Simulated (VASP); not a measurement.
# Mg2TeS (P4/mmm) in VASP: G0W0 quasiparticle levels with PBE

Aim: the G0W0 quasiparticle levels of Mg2TeS with PBE.

Everything below comes from runs of VASP 6.6.1. Logs are shortened: lines on timing, memory, paths and dates and some standing lists are left out, and cuts for length are marked.

## 1. The cell of the first run

It takes space group P4/mmm (No. 123, tetragonal). Conventional cell: a = 3.988 Å, b = 3.988 Å, c = 5.592 Å, α = 90.00°, β = 90.00°, γ = 90.00°. S (site symmetry 4/mmm) has 6 Mg at 2.80 to 2.82 Å within 3.7 Å. Mg (site symmetry 4/mmm) has 2 S at 2.80 Å and 4 Te at 2.82 Å within 3.7 Å. Mg (site symmetry 4/mmm) has 2 Te at 2.80 Å and 4 S at 2.82 Å within 3.7 Å. Within 3.7 Å of Te (site symmetry 4/mmm) lie 6 Mg at 2.80 to 2.82 Å.

## 2. G0W0 quasiparticle levels, PBE

File POSCAR:

```
Mg2TeS
1.0
    3.9881277409      0.0000000000      0.0000000000
    0.0000000000      3.9881277409      0.0000000000
    0.0000000000      0.0000000000      5.5917658235
S Mg Te
1 2 1
Direct
    0.0000000000      0.0000000000      0.0000000000
    0.0000000000      0.0000000000      0.5000000000
    0.5000000000      0.5000000000      0.0000000000
    0.5000000000      0.5000000000      0.5000000000
```

File INCAR.step1:

```
ALGO     = Normal         # electronic algorithm
EDIFF    = 1E-8           # SCF threshold, eV
ENCUT    = 500            # plane-wave cutoff, eV
GGA      = PE             # functional
ISMEAR   = 0              # smearing method
LASPH    = T              # aspherical terms in the spheres
LCHARG   = F              # write CHGCAR
LREAL    = F              # projectors in reciprocal space
LWAVE    = T              # write WAVECAR
NELM     = 60             # most SCF steps
PREC     = Accurate       # precision mode
SIGMA    = 0.01           # smearing width, eV
```

File INCAR.step2:

```
ALGO     = Exact          # electronic algorithm
EDIFF    = 1E-8           # SCF threshold, eV
ENCUT    = 500            # plane-wave cutoff, eV
GGA      = PE             # functional
ISMEAR   = 0              # smearing method
ISTART   = 1            
LASPH    = T              # aspherical terms in the spheres
LCHARG   = F              # write CHGCAR
LOPTICS  = T              # frequency-dependent dielectric function
LREAL    = F              # projectors in reciprocal space
LWAVE    = T              # write WAVECAR
NBANDS   = 152            # bands
NELM     = 1              # most SCF steps
PREC     = Accurate       # precision mode
SIGMA    = 0.01           # smearing width, eV
```

File INCAR.step3:

```
ALGO     = EVGW0          # electronic algorithm
EDIFF    = 1E-8           # SCF threshold, eV
ENCUT    = 500            # plane-wave cutoff, eV
ENCUTGW  = 80.0           # cutoff of the response function
GGA      = PE             # functional
ISMEAR   = 0              # smearing method
ISTART   = 1            
LASPH    = T              # aspherical terms in the spheres
LCHARG   = F              # write CHGCAR
LREAL    = F              # projectors in reciprocal space
LWAVE    = F              # write WAVECAR
NBANDS   = 152            # bands
NBANDSGW = 16           
NELMGW   = 1            
NOMEGA   = 96             # frequency points
OMEGAMAX = 20           
PREC     = Accurate       # precision mode
PRECFOCK = Fast         
SIGMA    = 0.01           # smearing width, eV
```

File KPOINTS:

```
k-points
0
Gamma
  6 6 4
```

Potentials or basis: VASP PAW PBE potentials, release 64 (S_GW, Mg_GW, Te_GW).

Launch:

```
> cat potpaw_PBE.64/S_GW/POTCAR potpaw_PBE.64/Mg_GW/POTCAR potpaw_PBE.64/Te_GW/POTCAR > POTCAR
> cp INCAR.step1 INCAR
> mpirun -np 1 vasp_std > vasp.out
> cp INCAR.step2 INCAR
> mpirun -np 1 vasp_std > vasp.out
> cp INCAR.step3 INCAR
> mpirun -np 1 vasp_std > vasp.out
```

OUTCAR:

```text
EDIFF = 1E-8
   ENCUT = 500
   ENCUTGW = 80.0
   GGA = PE
   ISMEAR = 0
   ISTART = 1
   LASPH = T
   LREAL = F
   NELMGW = 1
   PREC = Accurate
   PRECFOCK = Fast

 ion  position               nearest neighbor table
   1  0.000  0.000  0.000-
   2  0.000  0.000  0.500-   4 2.82   4 2.82   4 2.82   4 2.82
   3  0.500  0.500  0.000-   4 2.80   4 2.80
   4  0.500  0.500  0.500-   3 2.80   3 2.80   2 2.82   2 2.82   2 2.82   2 2.82

  LATTYP: Found a simple tetragonal cell.
 ALAT       =     3.9881277409
 C/A-ratio  =     1.4021029884

  Lattice vectors:

 A1 = (   3.9881277409,   0.0000000000,   0.0000000000)
 A2 = (   0.0000000000,   3.9881277409,   0.0000000000)
 A3 = (   0.0000000000,   0.0000000000,   5.5917658235)

Analysis of symmetry for initial positions (statically):
=====================================================================
 Subroutine PRICEL returns:
 Original cell was already a primitive cell.

 Routine SETGRP: Setting up the symmetry group for a
 simple tetragonal supercell.

 Subroutine GETGRP returns: Found 16 space group operations
 (whereof 16 operations were pure point group operations)
 out of a pool of 16 trial point group operations.

The static configuration has the point symmetry D_4h.

Analysis of symmetry for dynamics (positions and initial velocities):
=====================================================================
 Subroutine PRICEL returns:
 Original cell was already a primitive cell.

 Routine SETGRP: Setting up the symmetry group for a
 simple tetragonal supercell.

 Subroutine GETGRP returns: Found 16 space group operations
 (whereof 16 operations were pure point group operations)
 out of a pool of 16 trial point group operations.

The dynamic configuration has the point symmetry D_4h.

 Subroutine INISYM returns: Found 16 space group operations
 (whereof 16 operations are pure point group operations),
 and found     1 'primitive' translations

----------------------------------------------------------------------------------------

                                     Primitive cell

  volume of cell :      88.9379

  direct lattice vectors                    reciprocal lattice vectors
     3.988127741  0.000000000  0.000000000     0.250744225  0.000000000  0.000000000
     0.000000000  3.988127741  0.000000000     0.000000000  0.250744225  0.000000000
     0.000000000  0.000000000  5.591765824     0.000000000  0.000000000  0.178834385

  length of vectors
     3.988127741  3.988127741  5.591765824     0.250744225  0.250744225  0.178834385

  position of ions in fractional coordinates (direct lattice)
     0.000000000  0.000000000  0.000000000
     0.000000000  0.000000000  0.500000000
     0.500000000  0.500000000  0.000000000
     0.500000000  0.500000000  0.500000000

  ion indices of the primitive-cell ions
   primitive index   ion index
                 1           1
                 2           2
                 3           3
                 4           4

----------------------------------------------------------------------------------------

 KPOINTS: k-points

Automatic generation of k-mesh.
 Grid dimensions read from file:
 generate k-points for:    6    6    4

 Generating k-lattice:

  Cartesian coordinates                     Fractional coordinates (reciprocal lattice)
     0.041790704  0.000000000  0.000000000     0.166666667  0.000000000  0.000000000
     0.000000000  0.041790704  0.000000000     0.000000000  0.166666667  0.000000000
     0.000000000  0.000000000  0.044708596     0.000000000  0.000000000  0.250000000

  Length of vectors
     0.041790704  0.041790704  0.044708596

  Shift w.r.t. Gamma in fractional coordinates (k-lattice)
     0.000000000  0.000000000  0.000000000

 Subroutine IBZKPT returns following result:
 ===========================================

 Found     30 irreducible k-points:

 Following reciprocal coordinates:
            Coordinates               Weight
  0.000000  0.000000  0.000000      1.000000
  0.166667  0.000000  0.000000      4.000000
  0.333333  0.000000  0.000000      4.000000
  0.500000  0.000000  0.000000      2.000000
  0.166667  0.166667  0.000000      4.000000
  0.333333  0.166667  0.000000      8.000000
[... 16 lines left out ...]
  0.333333  0.000000  0.500000      4.000000
  0.500000  0.000000  0.500000      2.000000
 [... further k-points ...]
   k-points           NKPTS =     30   k-points in BZ     NKDIM =    144   number of bands    NBANDS=    152
   number of dos      NEDOS =    301   number of ions     NIONS =      4
   total plane-waves  NPLWV =  37800
   dimension x,y,z NGX =    30 NGY =   30 NGZ =   42
   dimension x,y,z NGXF=    60 NGYF=   60 NGZF=   84
   ions per type =               1   2   1
   NGX,Y,Z   is equivalent  to a cutoff of  12.51, 12.51, 12.49 a.u.
   NGXF,Y,Z  is equivalent  to a cutoff of  25.01, 25.01, 24.97 a.u.
 SYSTEM =  unknown system
   PREC   = accura    normal or accurate (medium, high low for compatibility)
   ISTART =      1    job   : 0-new  1-cont  2-samecut
   ICHARG =      0    charge: 1-file 2-atom 10-const
   ISPIN  =      1    spin polarized calculation?
   LNONCOLLINEAR =      F non collinear calculations
   LSORBIT =      F    spin-orbit coupling
   LASPH  =      T    aspherical Exc in radial PAW
   ENCUT  =  500.0 eV  36.75 Ry    6.06 a.u.   7.27  7.27 10.20*2*pi/ulx,y,z
   NELM   =     60;   NELMIN=  2; NELMDL=  0     # of ELM steps
   EDIFF  = 0.1E-07   stopping-criterion for ELM
   LREAL  =      F    real-space projection
   EDIFFG = 0.1E-06   stopping-criterion for IOM
   NSW    =      0    number of steps for IOM
   IBRION =     -1    ionic relax: 0-MD 1-quasi-New 2-CG
   NFREE  =      0    steps in history (QN), initial steepest desc. (CG)
   ISIF   =      0    stress and relaxation
   ISYM   =      3    0-nonsym 1-usesym 2-fastsym
   POTIM  = 0.5000    time-step for ionic-motion
   TEBEG  =    0.0;   TEEND  =   0.0 temperature during run
   PSTRESS=    0.0 pullay stress
   NELECT =      16.0000    total number of electrons
   NUPDOWN=      -1.0000    fix difference up-down
   EMIN   =  10.00;   EMAX   =-10.00  energy-range for DOS
   EFERMI =   0.00;   METHOD = LEGACY
   ISMEAR =     0;   SIGMA  =   0.01  broadening in eV -4-tet -1-fermi 0-gaus
   EFERMI_NEDOS =   21; number of points for ismear=-14 and -15
   IALGO  =     38    algorithm
   IMIX   =      4    mixing-type and parameters
     AMIX     =   0.40;   BMIX     =  1.00
     AMIX_MAG =   1.60;   BMIX_MAG =  1.00
  volume/ion in A,a.u.               =      22.23       150.05
  Fermi-wavevector in a.u.,A,eV,Ry     =   0.924171  1.746430 11.620634  0.854093
  Thomas-Fermi vector in A             =   2.049888
   LORBIT       =      0    0 simple, 1 ext, 2 COOP (PROOUT), +10 PAW based schemes
   GGA     = PE    functional components
   LHFCALC =     T    Hartree Fock is set to
   PRECFOCK=fast      Normal, Fast or Accurate (Low or Medium for compatibility)
   ENCUT4O =  -1.0   cutoff for four orbital integrals eV
   NKREDX  =     1    reduce k-point grid by
   NKREDY  =     1    reduce k-point grid by
   NKREDZ  =     1    reduce k-point grid by
   AEXX    =    1.0000 exact exchange contribution
   HFSCREEN=    0.0000 screening length (either q_TF or 0.3 A-1)
   HFSCREENC=   0.0000 screening length for correlation (either q_TF or 0.3 A-1)
   ENCUTFOCK=  -1.0 apply spherical cutoff to Coloumb kernel
   IVDW    =     0    specifies the selected vdW correction
   LEPSILON=     F    determine dielectric tensor
   LRPA    =     F    only Hartree local field effects (RPA)
   LRPAFORCE           =     F    calculate RPA forces
   ENCUTGW             =  80.0    cutoff for response function in eV
   ENCUTGWSOFT         =  64.0    soft cutoff for Coulomb kernel in GW response function in eV
   ENCUTLF             =  -1.0    cutoff for local field effects
   NELMGW              =     1    number of iterations in solving QP/BSE equation
   NELMHF              =     1    number of iterations in the inner HF iteration
   NKREDLFX            =     1    NKREDLFY  =   1   NKREDLFZ  =   1
 non-spin polarized calculation
 Gauss-broadening in eV      SIGMA  =   0.01
  energy-cutoff  :      500.00
  volume of cell :       88.94
 maximum number of plane-waves:      2292
 NGX is ok and might be reduce to    30
  NGX = 16; NGY = 16; NGZ = 24
   NGX = 15   NGY = 15   NGZ = 21
 maximum number of plane-waves:       152
 NGX is ok and might be reduce to    14

 QP shifts <psi_nk| G(iteration)W_0 |psi_nk>: iteration 1
 for sc-GW calculations column KS-energies equals QP-energies in previous step
 and V_xc(KS)=  KS-energies - (<T + V_ion + V_H > + <T+V_H+V_ion>^1  + <V_x>^1)

 k-point   1 :       0.0000    0.0000    0.0000
  band No.  KS-energies  QP-energies   sigma(KS)   V_xc(KS)     V^pw_x(r,r')   Z            occupation Imag(sigma)

      1      -7.8695      -8.2590     -12.5001     -11.9143     -19.4941       0.6647       2.0000       1.2418
      2      -6.3259      -6.6090     -12.6777     -12.2664     -18.8409       0.6886       2.0000       0.9716
      3       0.0670      -0.6792     -10.9603      -9.9111     -13.8858       0.7112       2.0000       0.1533
      4       2.3756       1.7296     -11.9995     -11.1273     -14.1823       0.7406       2.0000       0.0649
      5       2.3756       1.7296     -11.9995     -11.1273     -14.1823       0.7406       2.0000       0.0649
      6       4.0325       3.5370     -12.7203     -12.0681     -14.4232       0.7597       2.0000       0.0438
[... 8 lines left out ...]
     15      13.3381      13.8698      -8.7026      -9.4099      -4.0290       0.7517       0.0000      -0.1908
     16      13.4668      14.0175      -8.7424      -9.4758      -4.0306       0.7509       0.0000      -0.1993

 k-point   2 :       0.1667    0.0000    0.0000
  band No.  KS-energies  QP-energies   sigma(KS)   V_xc(KS)     V^pw_x(r,r')   Z            occupation Imag(sigma)

      1      -7.7249      -8.0913     -12.6150     -12.0649     -19.6214       0.6660       2.0000       1.2155
      2      -6.3007      -6.5949     -12.6184     -12.1937     -18.7201       0.6927       2.0000       0.9716
      3       0.2738      -0.4671     -11.0009      -9.9627     -13.8417       0.7136       2.0000       0.1403
      4       1.4750       0.8139     -11.1429     -10.2417     -13.4028       0.7335       2.0000       0.0827
      5       2.5276       1.8953     -12.0992     -11.2464     -14.2541       0.7415       2.0000       0.0627
      6       2.9562       2.4352     -11.9340     -11.2402     -13.7629       0.7509       2.0000       0.0536
[... 8 lines left out ...]
     15      11.6144      12.0787      -8.1105      -8.7268      -3.5177       0.7535       0.0000      -0.1499
     16      12.7608      13.2175      -8.1820      -8.7899      -3.3836       0.7514       0.0000      -0.1893
[... 421 lines left out ...]
 k-point  24 :       0.5000    0.0000    0.5000
  band No.  KS-energies  QP-energies   sigma(KS)   V_xc(KS)     V^pw_x(r,r')   Z            occupation Imag(sigma)

      1      -7.0594      -7.2621     -13.6678     -13.3617     -21.0094       0.6619       2.0000       1.0550
      2      -6.2897      -6.6882     -11.8302     -11.2687     -17.4157       0.7097       2.0000       1.0128
      3      -0.8552      -1.5671     -10.5020      -9.4970     -13.6895       0.7083       2.0000       0.2185
      4      -0.4701      -1.1862     -10.7242      -9.7063     -13.9290       0.7034       2.0000       0.1991
      5       3.2946       2.7567     -13.2684     -12.5408     -15.5348       0.7393       2.0000       0.0578
      6       3.4257       2.8939     -12.8470     -12.1358     -14.8605       0.7478       2.0000       0.0522
[... 8 lines left out ...]
     15      11.6308      12.1173      -7.8800      -8.5388      -2.8384       0.7384       0.0000      -0.1912
     16      11.6882      12.2413      -8.1669      -8.9240      -3.1849       0.7306       0.0000      -0.1890

 [... further k-points ...]
```

It took 21 min on 1 thread of Intel Xeon 6975P-C (Granite Rapids), shared host; peak memory 3.1 GiB.

What came out:

| Property | Result |
| --- | --- |
| Quasiparticle gap | 1.85 eV |
| Least direct quasiparticle gap | 2.16 eV |
| Band gap of the starting levels on the mesh | 0.96 eV |
| Least direct gap of the starting levels on the mesh | 1.23 eV |

Caveat: bands, screening cutoff and mesh are small and nothing is extrapolated, so the quasiparticle values aren't converged; spin-orbit coupling is left out, which moves the levels of the heavy elements.
